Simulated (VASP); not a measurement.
Calculation: PBE GGA, VASP's PBE PAW potentials (set 64) (plane waves; VASP).

Input for VASP

File POSCAR:
```
Yb
3.8346020
  0.0000000000   0.7071068277   0.7071068277
  0.7071068277   0.0000000000   0.7071068277
  0.7071068277   0.7071068277   0.0000000000
Yb
1
Cartesian
  0.0000000000   0.0000000000   0.0000000000
```

**KPOINTS**
```
k-points along high-symmetry lines
15
Line-mode
Reciprocal
  0.000000   0.000000   0.000000 ! GAMMA
  0.500000   0.000000   0.500000 ! X

  0.500000   0.000000   0.500000 ! X
  0.625000   0.250000   0.625000 ! U

  0.375000   0.375000   0.750000 ! K
  0.000000   0.000000   0.000000 ! GAMMA

  0.000000   0.000000   0.000000 ! GAMMA
  0.500000   0.500000   0.500000 ! L

  0.500000   0.500000   0.500000 ! L
  0.500000   0.250000   0.750000 ! W

  0.500000   0.250000   0.750000 ! W
  0.500000   0.000000   0.500000 ! X
```

**INCAR**
```
ICHARG = 11   # fixed density
PREC = Accurate
LWAVE = .FALSE.
LORBIT = 11
NELM = 100   # most electronic steps
GGA = PE
LMAXMIX = 6
LREAL = .FALSE.
SIGMA = 0.05   # width (eV)
ISMEAR = 0
ALGO = Normal   # blocked Davidson
ENCUT = 400
LASPH = .TRUE.
SYSTEM = Yb
LCHARG = .FALSE.
EDIFF = 1E-7
```

POTCAR, in this order: Yb_2 (PBE.64 set). Program: vasp_std. Read from the step before: CHGCAR.

Output of the run:

OSZICAR:
```
       N       E                     dE             d eps       ncg     rms          rms(c)
DAV:   1     0.192740645246E+01    0.19274E+01   -0.39583E+03  1544   0.705E+02
DAV:   2    -0.170761007382E+01   -0.36350E+01   -0.35847E+01  1768   0.434E+01
DAV:   3    -0.173284124107E+01   -0.25231E-01   -0.25151E-01  2048   0.406E+00
DAV:   4    -0.173289568394E+01   -0.54443E-04   -0.54441E-04  2016   0.152E-01
DAV:   5    -0.173289570805E+01   -0.24110E-07   -0.24099E-07  1944   0.361E-03
DAV:   6    -0.173289570790E+01    0.15609E-09   -0.30138E-10  1944   0.129E-04
   1 F= -.17328957E+01 E0= -.17310796E+01  d E =-.363217E-02
```

OUTCAR:
```
 val. band max:        1.4895418223   @ k =   0.5000   0.3571   0.6429

 cond. band min:       1.4989613826   @ k =   0.5000   0.3214   0.6786



 k-point     1 :       0.0000    0.0000    0.0000
  band No.  band energies     occupation
      1     -21.6599      2.00000
      2     -21.6599      2.00000
      3     -21.6599      2.00000
      4      -3.4683      2.00000
      5       4.4944      0.00000
      6       4.4944      0.00000
      7       4.4944      0.00000
      8       6.5033      0.00000

 k-point     2 :       0.0357    0.0000    0.0357
  band No.  band energies     occupation
      1     -21.6633      2.00000
      2     -21.6611      2.00000
      3     -21.6611      2.00000
      4      -3.4319      2.00000
      5       4.4343      0.00000
      6       4.5119      0.00000
      7       4.5119      0.00000
      8       6.4298      0.00000

 k-point     3 :       0.0714    0.0000    0.0714
  band No.  band energies     occupation
      1     -21.6731      2.00000
      2     -21.6647      2.00000
      3     -21.6647      2.00000
      4      -3.3233      2.00000
      5       4.2673      0.00000
      6       4.5649      0.00000
      7       4.5649      0.00000
      8       6.2172      0.00000

 k-point     4 :       0.1071    0.0000    0.1071
  band No.  band energies     occupation
      1     -21.6889      2.00000
      2     -21.6705      2.00000
      3     -21.6705      2.00000
      4      -3.1446      2.00000
      5       4.0241      0.00000
      6       4.6539      0.00000
      7       4.6539      0.00000
      8       5.8893      0.00000

 k-point     5 :       0.1429    0.0000    0.1429
  band No.  band energies     occupation
      1     -21.7096      2.00000
      2     -21.6782      2.00000
      3     -21.6782      2.00000
      4      -2.8992      2.00000
      5       3.7382      0.00000
      6       4.7800      0.00000
      7       4.7800      0.00000
      8       5.4814      0.00000
...
```

The 4f electrons are frozen in the core of the lanthanide potential, so the 4f bands are missing. The shell is full in divalent Yb and carries no moment. The band edges printed above come only from the k-points on this path, and the small step between them is no sign of a gap: fcc Yb is a metal. The density is held fixed in this step, so its total energy and stress have no physical meaning.

The compound is Yb in the fcc structure. It was relaxed first.
